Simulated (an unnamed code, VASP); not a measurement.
# CdRe (CdRe in the Bh ordering): VASP beside the unnamed code

Wanted: the spread between two codes on one cell, functional and k mesh. The cell is generated by rule, not measured, and may not be a known phase. The cell is taken from a series of runs on this material, whose earlier steps may have relaxed, scaled, displaced or heated it; both programs get it as it stands.

Method: plane waves, with VASP 6.6.1 beside it; PBE, in the unnamed code.

The structure was built from a prototype and need not be the compound's stable phase.

### 1. The structure

Symmetry: P-6m2, No. 187, hexagonal system. Conventional cell: a = 2.831 Å, b = 2.831 Å, c = 4.912 Å, α = 90.00°, β = 90.00°, γ = 120.00°. Nearest to Cd lie 6 Cd at 2.83 Å and 6 Re at 2.95 Å. Nearest to Re lie 6 Re at 2.83 Å and 6 Cd at 2.95 Å. Farther neighbours are not listed.

Coordinates:

```cif
data_structure
_symmetry_space_group_name_H-M 'P 1'
_symmetry_Int_Tables_number 1
_cell_length_a 2.8314
_cell_length_b 2.8314
_cell_length_c 4.9119
_cell_angle_alpha 90.000
_cell_angle_beta 90.000
_cell_angle_gamma 120.000
_cell_volume 34.10
loop_
_atom_site_label
_atom_site_type_symbol
_atom_site_fract_x
_atom_site_fract_y
_atom_site_fract_z
_atom_site_occupancy
Cd1 Cd 0.33333 0.66667 0.25000 1
Re2 Re 0.66667 0.33333 0.75000 1
```

### 2. VASP: relaxation of cell and atoms, PBE

The relaxed volume is the usual yardstick between codes: in a stiff, nearly cubic crystal its relative difference is about their pressure difference at one cell divided by the bulk modulus.

Lines of VASP's logs that name or quote its potential files are left out.

INCAR

```
SYSTEM = CdRe
PREC     = Accurate       ! precision mode
ENCUT    = 600            ! plane-wave cutoff, eV
EDIFF    = 1E-6           ! SCF threshold, eV
ISMEAR   = 1              ! smearing method
SIGMA    = 0.2            ! smearing width, eV
LREAL    = .FALSE.        ! projectors in reciprocal space
LASPH    = .TRUE.         ! aspherical terms in the spheres
NELM     = 80             ! most SCF steps
ALGO     = Normal         ! electronic algorithm
ISIF     = 3              ! what is computed and relaxed
LWAVE    = .FALSE.        ! write WAVECAR
LCHARG   = .FALSE.        ! write CHGCAR
GGA      = PE             ! functional
IBRION   = 2              ! ionic algorithm
NSW      = 80             ! ionic steps
EDIFFG   = -0.001         ! ionic threshold
```

POSCAR

```
CdRe
1.0
    2.8313933464      0.0000000000      0.0000000000
   -1.4156966732      2.4520585661      0.0000000000
    0.0000000000      0.0000000000      4.9118927264
Cd Re
1 1
Direct
    0.3333333333      0.6666666667      0.2500000000
    0.6666666667      0.3333333333      0.7500000000
```

KPOINTS

```
Automatic mesh
0
G
  12 12 6
  0 0 0
```

The projector-augmented-wave data sets are Cd and Re (PBE family, release 64).

Launch:

```
> mpirun -np 1 vasp_std > vasp.out
```

Numbers of over 12 decimals in the logs are rounded to 6 here.

The log of the run:

```text
[banner, memory and clock lines left out]
POSCAR found type information on POSCAR CdRe
 POSCAR found :  2 types and       2 ions
 LDA part: xc-table for (Slater+PW92), standard interpolation
 POSCAR, INCAR and KPOINTS ok, starting setup
 FFT: planning ... GRIDC
 FFT: planning ... GRID_SOFT
 FFT: planning ... GRID
 WAVECAR not read
 entering main loop
N       E                     dE             d eps       ncg     rms          rms(c)
DAV:   1     0.964798025792E+02    0.96480E+02   -0.10474E+04  3207   0.181E+03
DAV:   2    -0.102000781155E+02   -0.10668E+03   -0.10282E+03  3129   0.426E+02
DAV:   3    -0.126467444946E+02   -0.24467E+01   -0.24371E+01  2779   0.670E+01
DAV:   4    -0.127180475577E+02   -0.71303E-01   -0.68963E-01  2960   0.523E+00
DAV:   5    -0.127183919682E+02   -0.34441E-03   -0.34423E-03  2656   0.399E-01    0.210E+01
DAV:   6    -0.120232195379E+02    0.69517E+00   -0.99804E-01  3314   0.211E+01    0.909E+00
DAV:   7    -0.118367085889E+02    0.18651E+00   -0.46496E-01  3307   0.124E+01    0.243E+00
DAV:   8    -0.118280979780E+02    0.86106E-02   -0.28361E-02  3071   0.215E+00    0.445E-01
DAV:   9    -0.118275172921E+02    0.58069E-03   -0.17845E-03  3421   0.905E-01    0.255E-01
DAV:  10    -0.118275029537E+02    0.14338E-04   -0.20071E-04  2722   0.207E-01    0.495E-02
DAV:  11    -0.118275066962E+02   -0.37425E-05   -0.28087E-05  3143   0.878E-02    0.162E-02
DAV:  12    -0.118275065317E+02    0.16457E-06   -0.95823E-07  1238   0.223E-02
   1 F= -.11827507E+02 E0= -.11828806E+02  d E =-.118275E+02
[... from here on, the cycles between the ionic steps are left out ...]
   2 F= -.11827341E+02 E0= -.11828661E+02  d E =0.165583E-03
   3 F= -.11827572E+02 E0= -.11828878E+02  d E =-.652614E-04
   4 F= -.11827572E+02 E0= -.11828879E+02  d E =-.654599E-04
   5 F= -.11827512E+02 E0= -.11828825E+02  d E =-.523646E-05
   6 F= -.11827571E+02 E0= -.11828878E+02  d E =-.639685E-04
   7 F= -.11827571E+02 E0= -.11828878E+02  d E =-.646323E-04
   8 F= -.11827576E+02 E0= -.11828894E+02  d E =-.449737E-05
   9 F= -.11827576E+02 E0= -.11828892E+02  d E =-.480187E-05
  10 F= -.11827575E+02 E0= -.11828889E+02  d E =-.400503E-05
  11 F= -.11827575E+02 E0= -.11828887E+02  d E =0.341317E-06
  12 F= -.11827576E+02 E0= -.11828889E+02  d E =-.704507E-06
  13 F= -.11827576E+02 E0= -.11828889E+02  d E =-.687593E-06
  14 F= -.11827576E+02 E0= -.11828891E+02  d E =0.383079E-08
  15 F= -.11827575E+02 E0= -.11828892E+02  d E =0.120804E-05
  16 F= -.11827576E+02 E0= -.11828892E+02  d E =-.287238E-06
  17 F= -.11827576E+02 E0= -.11828891E+02  d E =-.397908E-06
  18 F= -.11827577E+02 E0= -.11828892E+02  d E =-.246974E-06
  19 F= -.11827576E+02 E0= -.11828891E+02  d E =-.477944E-07
  20 F= -.11827576E+02 E0= -.11828891E+02  d E =0.144192E-06
       N       E                     dE             d eps       ncg     rms          rms(c)
DAV:   1    -0.120045037246E+02   -0.17693E+00   -0.17058E+00  2556   0.361E-01    0.843E-02
DAV:   2    -0.118836295508E+02    0.12087E+00   -0.61913E-01  3335   0.428E-01    0.163E-01
DAV:   3    -0.118275962380E+02    0.56033E-01   -0.19099E+00  2668   0.393E-01    0.575E-02
DAV:   4    -0.118275790284E+02    0.17210E-04   -0.28340E-05  3267   0.967E-02    0.326E-02
DAV:   5    -0.118275751163E+02    0.39121E-05   -0.39055E-06  1672   0.448E-02    0.212E-02
DAV:   6    -0.118275746075E+02    0.50881E-06   -0.33993E-06  2173   0.208E-02
  21 F= -.11827575E+02 E0= -.11828889E+02  d E =0.164700E-05
[... lines that VASP prints between these steps are left out, but for these:]
 ZBRENT: interpolating
 ZBRENT: bisectioning
 ZBRENT: interpolating
 ZBRENT: interpolating
 ZBRENT: accuracy reached
 ZBRENT: interpolating
 ZBRENT: interpolating
 ZBRENT: interpolating
 ZBRENT: interpolating
 ZBRENT: accuracy reached
 ZBRENT: increasing intervall
 ZBRENT: increasing intervall
 reached required accuracy - stopping structural energy minimisation
```

From OUTCAR (step 2):

```text
 ion  position               nearest neighbor table
   1  0.333  0.667  0.250-   2 2.95   2 2.95   2 2.95   2 2.95   2 2.95   2 2.95
   2  0.667  0.333  0.750-   1 2.95   1 2.95   1 2.95   1 2.95   1 2.95   1 2.95

----------------------------------------------------------------------------------------

  volume of cell :      34.1020

  direct lattice vectors                    reciprocal lattice vectors
     2.831393346  0.000000000  0.000000000     0.353183001  0.203910301  0.000000000
    -1.415696673  2.452058566  0.000000000     0.000000000  0.407820602  0.000000000
     0.000000000  0.000000000  4.911892726     0.000000000  0.000000000  0.203587508

 Following reciprocal coordinates:
            Coordinates               Weight
  0.000000  0.000000  0.000000      1.000000
  0.083333  0.000000  0.000000      6.000000
  0.166667  0.000000  0.000000      6.000000
  0.250000  0.000000  0.000000      6.000000
  0.333333  0.000000  0.000000      6.000000
  0.416667  0.000000  0.000000      6.000000
  0.500000  0.000000  0.000000      3.000000
  0.083333  0.083333  0.000000      6.000000
  0.166667  0.083333  0.000000     12.000000
  0.250000  0.083333  0.000000     12.000000
  0.333333  0.083333  0.000000     12.000000
  0.416667  0.083333  0.000000     12.000000
  0.166667  0.166667  0.000000      6.000000
  0.250000  0.166667  0.000000     12.000000
  0.333333  0.166667  0.000000     12.000000
  0.416667  0.166667  0.000000      6.000000
  0.250000  0.250000  0.000000      6.000000
  0.333333  0.250000  0.000000     12.000000
  0.333333  0.333333  0.000000      2.000000
  0.000000  0.000000  0.166667      2.000000
  0.083333  0.000000  0.166667     12.000000
  0.166667  0.000000  0.166667     12.000000
  0.250000  0.000000  0.166667     12.000000
  0.333333  0.000000  0.166667     12.000000
 [... further k-points ...]
[...]
2      -3.8872      2.00000
      3      -3.7514      2.00000
      4      -3.2640      2.00000
      5      -3.2095      2.00000
      6      -1.5428      2.00000
      7       2.0834      2.00000
      8       2.4043      2.00000
      9       3.8467      2.00000
     10       6.0958     -0.00000
     11       7.0619     -0.00000
     12       9.1071     -0.00000
     13       9.5151      0.00000

 k-point    11 :       0.3333    0.0833    0.0000
  band No.  band energies     occupation
      1      -4.7557      2.00000
      2      -4.1175      2.00000
      3      -3.4973      2.00000
      4      -3.3364      2.00000
      5      -2.9167      2.00000
      6      -0.1589      2.00000
      7       1.9348      2.00000
      8       2.1188      2.00000
      9       4.7028      2.00002
     10       5.8633     -0.00275
     11       7.8960     -0.00000
     12       9.8171      0.00000
     13      10.7322      0.00000

 k-point    12 :       0.4167    0.0833    0.0000
  band No.  band energies     occupation
      1      -4.8615      2.00000
      2      -4.2435      2.00000
      3      -3.3777      2.00000
      4      -3.3605      2.00000
      5      -2.7371      2.00000
      6       0.7028      2.00000
      7       1.9603      2.00000
      8       2.3757      2.00000
      9       4.5834      2.00000
     10       5.7328     -0.02822
     11       8.3718     -0.00000
     12       9.5436      0.00000
     13      11.6550      0.00000

 k-point    13 :       0.1667    0.1667    0.0000
  band No.  band energies     occupation
      1      -4.3030      2.00000
      2      -4.0197      2.00000
      3      -3.8182      2.00000
      4      -3.3459      2.00000
      5      -3.2905      2.00000
      6      -1.6408      2.00000
      7       2.5215      2.00000
      8       2.6809      2.00000
      9       2.9847      2.00000
     10       5.9460     -0.00037
     11       6.9988     -0.00000
     12       9.1455     -0.00000
     13       9.4603      0.00000

 [... further k-points ...]

------------------------ aborting loop because EDIFF is reached ----------------------------------------

  FORCE on cell =-STRESS in cart. coord.  units (eV):
  Direction    XX          YY          ZZ          XY          YZ          ZX
  --------------------------------------------------------------------------------------
  augment    41.81697    41.81697    42.75014    -0.00000    -0.00000     0.00000
  -------------------------------------------------------------------------------------
  Total       -0.0006430     -0.0006430      0.0006357      0.0000000      0.0000000      0.0000000
  in kB       -0.0301472     -0.0301472      0.0298043      0.0000000      0.0000000      0.0000000
  external PRESSURE =      -0.0101634 kB  Pullay stress =       0.0000000 kB

 VOLUME and BASIS-vectors are now :
 -----------------------------------------------------------------------------
  energy-cutoff  :      600.00
  volume of cell :       34.17
      direct lattice vectors                 reciprocal lattice vectors
     2.832762490 -0.000000000  0.000000000     0.353012299  0.203811746  0.000000000
    -1.416381245  2.453244279 -0.000000000     0.000000000  0.407623492 -0.000000000
    -0.000000000  0.000000000  4.917415018     0.000000000  0.000000000  0.203358878

 POSITION                                       TOTAL-FORCE (eV/Angst)
 -----------------------------------------------------------------------------------
     -0.00000      1.63550      1.22935         0.000000     -0.000000      0.000000
      1.41638      0.81775      3.68806        -0.000000      0.000000     -0.000000
 -----------------------------------------------------------------------------------
    total drift:                                0.000000     -0.000000     -0.000000

  FREE ENERGIE OF THE ION-ELECTRON SYSTEM (eV)
  ---------------------------------------------------
  free  energy   TOTEN  =       -11.8275746075 eV

  energy  without entropy=      -11.8315190684  energy(sigma->0) =      -11.82888943

 reached required accuracy - stopping structural energy minimisation

[... 11 further parts left out ...]
```

CONTCAR:

```
CdRe
   1.00000000000000
     2.8327624902230069   -0.0000000000000000    0.0000000000000000
    -1.4163812451115034    2.4532442794321745   -0.0000000000000000
    -0.0000000000000000    0.0000000000000000    4.9174150184885690
  Cd              Re
     1     1
Direct
     0.3333333332999970    0.6666666667000030    0.2500000000000000
     0.6666666667000030    0.3333333332999970    0.7500000000000000
```

(Part 1 of 2 ends here.)

[Lines on the potential files, build, host, timing and source positions are cut from VASP's logs without a mark.]

[Logs are printed without paths, hosts, clocks, repeated set-up lines and the standing remarks that a program may print on its own settings, such as how far it seeks lower states.]

[Hosts, paths, dates, database ids (printed as entryN), source tags and the programs' standing remarks are cut or masked in the printed files.]

[VASP runs that did not converge can be left out without a line of their own.]
